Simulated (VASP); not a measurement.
A convergence study with VASP on GaP (zinc blende): one setting is varied, all else stays as given below, so the limit is that of these other settings.

```
GaP
1.0
    0.00000     2.72500     2.72500
    2.72500     0.00000     2.72500
    2.72500     2.72500     0.00000
Ga P
1 1
Direct
  0.00000   0.00000   0.00000
  0.25000   0.25000   0.25000
```

Level of theory: PBE GGA, VASP's PBE PAW potentials (set 64) (plane waves; VASP 6.6.1). The tightest run used: 550 eV cut-off, 13×13×13 Monkhorst-Pack mesh, Gaussian smearing of 0.050 eV, potentials Ga_d P.

The settings run are 1×1×1 mesh; 2×2×2 mesh; 3×3×3 mesh; 4×4×4 mesh; 5×5×5 mesh; 6×6×6 mesh; 7×7×7 mesh; 8×8×8 mesh; 9×9×9 mesh; 10×10×10 mesh; 11×11×11 mesh; 12×12×12 mesh; 13×13×13 mesh. From which on does the stress (every component) stay within 0.1 GPa of the tightest run?

From 6×6×6 mesh on: it is off by 0.00 there and by no more than 0.1 in any finer run, while 5×5×5 mesh is off by 0.11.
| setting | E (eV/atom) | pressure (GPa) | irreducible k-points | difference judged (GPa) |
|---|---|---|---|---|
| 1×1×1 mesh | 3.9518 | 52.61 | 1 | 50.11 |
| 2×2×2 mesh | -4.4951 | 2.87 | 2 | 0.37 |
| 3×3×3 mesh | -4.3073 | 4.08 | 4 | 1.57 |
| 4×4×4 mesh | -4.5582 | 2.50 | 10 | 0.00 |
| 5×5×5 mesh | -4.5363 | 2.61 | 10 | 0.11 |
| 6×6×6 mesh | -4.5592 | 2.50 | 28 | 0.00 |
| 7×7×7 mesh | -4.5561 | 2.51 | 20 | 0.00 |
| 8×8×8 mesh | -4.5592 | 2.50 | 60 | 0.00 |
| 9×9×9 mesh | -4.5587 | 2.50 | 35 | 0.00 |
| 10×10×10 mesh | -4.5592 | 2.51 | 110 | 0.00 |
| 11×11×11 mesh | -4.5591 | 2.50 | 56 | 0.00 |
| 12×12×12 mesh | -4.5592 | 2.51 | 182 | 0.00 |
| 13×13×13 mesh | -4.5592 | 2.50 | 84 | 0.00 |

The compound is GaP in the zinc blende structure. The cell was not relaxed at this level.
